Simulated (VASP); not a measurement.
# GaBiCl2 in VASP: notebook

The runs below take GaBiCl2 through single point, with PBE.

All numbers are computed with VASP 6.6.1; they aren't measurements. Logs are shortened: lines on timing, memory, paths and dates and some standing lists are left out, and cuts for length are marked.

## (1) The cell of the first run

The cell holds a slab with vacuum, 4 atoms: a = 4.781 Å, b = 4.781 Å, c = 18.340 Å, α = 90.00°, β = 90.00°, γ = 120.00°.

## (2) Single point, PBE

INCAR reads:

```
PREC = Accurate
ENCUT = 520
EDIFF = 1E-7
ISMEAR = -1
SIGMA = 0.05
LREAL = False
LASPH = True
NELM = 80
ALGO = Normal
ISIF = 2
LWAVE = False
LCHARG = False
GGA = PE
NBANDS = 29
```

KPOINTS reads:

```
regular mesh
0
Gamma
  6 6 1
```

POSCAR reads:

```
GaBiCl2
1.0
    4.7805227499      0.0000000000      0.0000000000
   -2.3902613749      4.1400541448      0.0000000000
    0.0000000000      0.0000000000     18.3400000000
Ga Bi Cl
1 1 2
Direct
    0.3333333333      0.6666666667      0.5214954521
    0.6666666667      0.3333333333      0.4855402500
    0.3333333333      0.6666666667      0.6412710904
    0.6666666667      0.3333333333      0.3516932076
```

Potentials or basis: VASP PAW PBE potentials, release 64 (Ga_d, Bi_d, Cl).

Run with:

```sh
cat potpaw_PBE.64/Ga_d/POTCAR potpaw_PBE.64/Bi_d/POTCAR potpaw_PBE.64/Cl/POTCAR > POTCAR
mpirun -np 1 vasp_std > vasp.out
```

OUTCAR:

```text
PREC = Accurate
   ENCUT = 520
   EDIFF = 1E-7
   ISMEAR = -1
   LREAL = False
   LASPH = True
   NELM = 80
   ISIF = 2
   GGA = PE

 ion  position               nearest neighbor table
   1  0.333  0.667  0.521-   3 2.20   2 2.84   2 2.84   2 2.84
   2  0.667  0.333  0.486-   4 2.45   1 2.84   1 2.84   1 2.84
   3  0.333  0.667  0.641-   1 2.20
   4  0.667  0.333  0.352-   2 2.45

  LATTYP: Found a hexagonal cell.
 ALAT       =     4.7805227499
 C/A-ratio  =     3.8364005276

  Lattice vectors:

 A1 = (   4.7805227499,   0.0000000000,   0.0000000000)
 A2 = (  -2.3902613749,   4.1400541448,   0.0000000000)
 A3 = (   0.0000000000,   0.0000000000,  18.3400000000)

Analysis of symmetry for initial positions (statically):
=====================================================================
 Subroutine PRICEL returns:
 Original cell was already a primitive cell.

 Routine SETGRP: Setting up the symmetry group for a
 hexagonal supercell.

 Subroutine GETGRP returns: Found  6 space group operations
 (whereof  6 operations were pure point group operations)
 out of a pool of 24 trial point group operations.

The static configuration has the point symmetry C_3v.

Analysis of symmetry for dynamics (positions and initial velocities):
=====================================================================
 Subroutine PRICEL returns:
 Original cell was already a primitive cell.

 Routine SETGRP: Setting up the symmetry group for a
 hexagonal supercell.

 Subroutine GETGRP returns: Found  6 space group operations
 (whereof  6 operations were pure point group operations)
 out of a pool of 24 trial point group operations.

The dynamic configuration has the point symmetry C_3v.

 Subroutine INISYM returns: Found  6 space group operations
 (whereof  6 operations are pure point group operations),
 and found     1 'primitive' translations

----------------------------------------------------------------------------------------

                                     Primitive cell

  volume of cell :     362.9784

  direct lattice vectors                    reciprocal lattice vectors
     4.780522750  0.000000000  0.000000000     0.209182144  0.120771367  0.000000000
[... 66 lines left out ...]
   ISPIN  =      1    spin polarized calculation?
   LNONCOLLINEAR =      F non collinear calculations
   LSORBIT =      F    spin-orbit coupling
   LASPH  =      T    aspherical Exc in radial PAW
   ENCUT  =  520.0 eV  38.22 Ry    6.18 a.u.   8.89  8.89 34.10*2*pi/ulx,y,z
   NELM   =     80;   NELMIN=  2; NELMDL= -5     # of ELM steps
   EDIFF  = 0.1E-06   stopping-criterion for ELM
   LREAL  =      F    real-space projection
   EDIFFG = 0.1E-05   stopping-criterion for IOM
   NSW    =      0    number of steps for IOM
   IBRION =     -1    ionic relax: 0-MD 1-quasi-New 2-CG
   NFREE  =      0    steps in history (QN), initial steepest desc. (CG)
   ISIF   =      2    stress and relaxation
   ISYM   =      2    0-nonsym 1-usesym 2-fastsym
   POTIM  = 0.5000    time-step for ionic-motion
   TEBEG  =    0.0;   TEEND  =   0.0 temperature during run
   PSTRESS=    0.0 pullay stress
   NELECT =      42.0000    total number of electrons
   NUPDOWN=      -1.0000    fix difference up-down
   EMIN   =  10.00;   EMAX   =-10.00  energy-range for DOS
   EFERMI =   0.00;   METHOD = LEGACY
   ISMEAR =    -1;   SIGMA  =   0.05  broadening in eV -4-tet -1-fermi 0-gaus
   EFERMI_NEDOS =   21; number of points for ismear=-14 and -15
   IALGO  =     38    algorithm
   IMIX   =      4    mixing-type and parameters
     AMIX     =   0.40;   BMIX     =  1.00
     AMIX_MAG =   1.60;   BMIX_MAG =  1.00
  volume/ion in A,a.u.               =      90.74       612.37
  Fermi-wavevector in a.u.,A,eV,Ry     =   0.797745  1.507520  8.658718  0.636398
  Thomas-Fermi vector in A             =   1.904522
   LORBIT       =      0    0 simple, 1 ext, 2 COOP (PROOUT), +10 PAW based schemes
   GGA     = PE    functional components
   LHFCALC =     F    Hartree Fock is set to
   AEXX    =    0.0000 exact exchange contribution
   IVDW    =     0    specifies the selected vdW correction
   LEPSILON=     F    determine dielectric tensor
   LRPA    =     F    only Hartree local field effects (RPA)
 non-spin polarized calculation
  energy-cutoff  :      520.00
  volume of cell :      362.98
 maximum number of plane-waves:      9807
 NGX is ok and might be reduce to    36
   NGX = 17   NGY = 17   NGZ = 69

 number of electron      41.9999978 magnetization

 Free energy of the ion-electron system (eV)
  ---------------------------------------------------
  ext. energy  EPLUGINS =         0.00000000
  ---------------------------------------------------
  free energy    TOTEN  =       -12.60232977 eV

  energy without entropy =      -12.59762338  energy(sigma->0) =      -12.59997657

 E-fermi :  -3.5288     XC(G=0):  -3.4591

 val. band max:       -3.5342109147   @ k =   0.0000   0.0000   0.0000
 cond. band min:      -2.4702629972   @ k =   0.1667  -0.0000   0.0000
 fundamental gap:      1.0639479175
 Fermi energy:        -3.5287606574

 k-point     1 :       0.0000    0.0000    0.0000
  band No.  band energies     occupation
      1     -26.2876      2.00000
      2     -26.1818      2.00000
      3     -26.1818      2.00000
      4     -26.1017      2.00000
      5     -26.1017      2.00000
      6     -18.6942      2.00000
[... 213 lines left out ...]
     28       4.5053      0.00000
     29       4.6652      0.00000

------------------------ aborting loop because EDIFF is reached ----------------------------------------

  FORCE on cell =-STRESS in cart. coord.  units (eV):
  Direction    XX          YY          ZZ          XY          YZ          ZX
  --------------------------------------------------------------------------------------
  -------------------------------------------------------------------------------------
  Total       -0.0364788     -0.0364788     -0.0741953     -0.0000000      0.0000000      0.0000000
  in kB       -0.1610164     -0.1610164     -0.3274960     -0.0000000      0.0000000      0.0000000
  external PRESSURE =      -0.2165096 kB  Pullay stress =       0.0000000 kB

 VOLUME and BASIS-vectors are now :
 -----------------------------------------------------------------------------
  energy-cutoff  :      520.00
  volume of cell :      362.98
      direct lattice vectors                 reciprocal lattice vectors
     4.780522750  0.000000000  0.000000000     0.209182144  0.120771367  0.000000000
    -2.390261375  4.140054145  0.000000000     0.000000000  0.241542735  0.000000000
     0.000000000  0.000000000 18.340000000     0.000000000  0.000000000  0.054525627

 POSITION                                       TOTAL-FORCE (eV/Angst)
 -----------------------------------------------------------------------------------
     -0.00000      2.76004      9.56423         0.000000      0.000000      0.008345
      2.39026      1.38002      8.90481        -0.000000      0.000000     -0.007562
     -0.00000      2.76004     11.76091         0.000000      0.000000     -0.007426
      2.39026      1.38002      6.45005        -0.000000     -0.000000      0.006644
 -----------------------------------------------------------------------------------
    total drift:                                0.000001     -0.000000      0.000219

  FREE ENERGIE OF THE ION-ELECTRON SYSTEM (eV)
  ---------------------------------------------------
  free  energy   TOTEN  =       -12.6023297742 eV

  energy  without entropy=      -12.5976233757  energy(sigma->0) =      -12.59997657
```

stdout:

```text
POSCAR found type information on POSCAR GaBiCl
 POSCAR found :  3 types and       4 ions
 scaLAPACK will be used
 LDA part: xc-table for (Slater+PW92), standard interpolation
 POSCAR, INCAR and KPOINTS ok, starting setup
 FFT: planning ... GRIDC
 FFT: planning ... GRID_SOFT
 FFT: planning ... GRID
 WAVECAR not read
 entering main loop
```

Run time: 1.7 min. Hardware: 1 thread of AMD EPYC 7R43 (Zen 3), shared host; peak memory 0.43 GiB.

Results:

```
Free energy            : -12.6023 eV
Largest force          : 0.008 eV/Å
Band gap on the k mesh : zero (filled and empty bands touch)
```

Forces on the atoms (eV/Å):
```
Ga   0.000  0.000  0.008
Bi   0.000  0.000 -0.008
Cl   0.000  0.000 -0.007
Cl   0.000  0.000  0.007
```

Caveat: spin-orbit coupling is left out, which moves the levels of the heavy elements.

## (3) Single point, PBE

This run uses another cell than the first one, of 91.95 Å³/atom, 1.013 times its volume.

INCAR reads:

```
SYSTEM = GaBiCl2
ALGO     = Normal         ! electronic algorithm
EDIFF    = 1E-6           ! SCF threshold, eV
ENCUT    = 520            ! plane-wave cutoff, eV
GGA      = PE             ! functional
ISIF     = 2              ! what is computed and relaxed
ISMEAR   = -1             ! smearing method
LASPH    = .True.         ! aspherical terms in the spheres
LCHARG   = .False.        ! write CHGCAR
LREAL    = .False.        ! projectors in reciprocal space
LWAVE    = .False.        ! write WAVECAR
NBANDS   = 29             ! bands
NELM     = 80             ! most SCF steps
PREC     = Accurate       ! precision mode
SIGMA    = 0.05           ! smearing width, eV
```

KPOINTS reads:

```
k-points
0
Gamma
  6 6 1
  0 0 0
```

POSCAR reads:

```
GaBiCl2
1.0
    4.8121991575      0.0000000000      0.0000000000
   -2.4060995787      4.1674867184      0.0000000000
    0.0000000000      0.0000000000     18.3400000000
Ga Bi Cl
1 1 2
Direct
    0.3333333333      0.6666666667      0.5211917986
    0.6666666667      0.3333333333      0.4858804235
    0.3333333333      0.6666666667      0.6411765032
    0.6666666667      0.3333333333      0.3517512747
```

Potentials or basis: VASP PAW PBE potentials, release 64 (Ga_d, Bi_d, Cl).

Run with:

```sh
cat potpaw_PBE.64/Ga_d/POTCAR potpaw_PBE.64/Bi_d/POTCAR potpaw_PBE.64/Cl/POTCAR > POTCAR
mpirun -np 1 vasp_std > vasp.out
```

Run time: 2 min. Hardware: 1 thread of AMD EPYC 7R43 (Zen 3), shared host; peak memory 0.43 GiB.

It converged, with:

```yaml
Free_energy: -12.6006 eV
Largest_force: 0.065 eV/Å
Band_gap_on_the_k_mesh: zero (filled and empty bands touch)
```

Forces in eV/Å, atoms in the order of the input:
```
Ga   0.000  0.000  0.031
Bi   0.000  0.000 -0.059
Cl   0.000  0.000 -0.037
Cl   0.000  0.000  0.065
```

Levels at points of the mesh, in eV from the Fermi level:
| k point | band 17 | band 18 | band 19 | band 20 | band 21 | band 22 | band 23 | band 24 | band 25 | band 26 |
| --- | --- | --- | --- | --- | --- | --- | --- | --- | --- | --- |
| (0.00, 0.00, 0.00) | -2.30 | -2.01 | -2.01 | -0.78 | -0.01 | -0.01 | 1.90 | 3.77 | 3.77 | 5.21 |
| (0.50, 0.00, 0.00) | -2.64 | -2.27 | -2.07 | -1.90 | -0.66 | 1.29 | 2.62 | 4.69 | 6.52 | 6.66 |

Caveat: spin-orbit coupling is left out, which moves the levels of the heavy elements.
